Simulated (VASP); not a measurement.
Input:

CeH₂ is taken in the cubic space group Fm-3m (No. 225), the fluorite structure, Pearson symbol cF12. Lattice parameters: a = 5.482 Å, b = 5.482 Å, c = 5.482 Å, α = 90.00°, β = 90.00°, γ = 90.00°. Ce on 4a sees 8 H at 2.374 Å (cubic). H on 8c is coordinated by 4 Ce at 2.374 Å (tetrahedral). (Neighbours: up to the widest gap in distance over summed covalent radii, below 1.35, at either atom; cation-cation and far metal-metal contacts left out.)
(The calculation used a cell of 3 atoms; values per cell refer to that cell.)

All values below come from r2SCAN meta-GGA, VASP's PBE PAW potentials (set 64) (plane waves; VASP 6.6.1). Settings: 480 eV cut-off, 10×10×10 Γ-centred mesh, first-order Methfessel-Paxton smearing of 0.10 eV, potentials Ce H.

The run has a spin-polarised start.

Each relaxation starts from this cell; other phases were not tried.

**Question.** The cell is relaxed at 20 GPa. What happens?

**Answer.** The volume per atom goes from 13.73 to 10.88 Å³ (-20.8 %), and the cell becomes a = b = c = 5.072 Å, α = β = γ = 90.00°, space group Fm-3m. The magnetic moment, 1.06 μB per cell before compression, vanishes, so the volume change includes a change from a magnetic to a non-magnetic state.

Failed runs are left out, and for metals the shear rows, which the mesh's noise covers.

The structure comes from a computed database's CeH2 entry (Fm-3m); how it stands against other phases isn't given here. Both runs start from a moment on Ce, which the uncompressed cell keeps and the cell at 20 GPa loses; other spin starts were not tried.
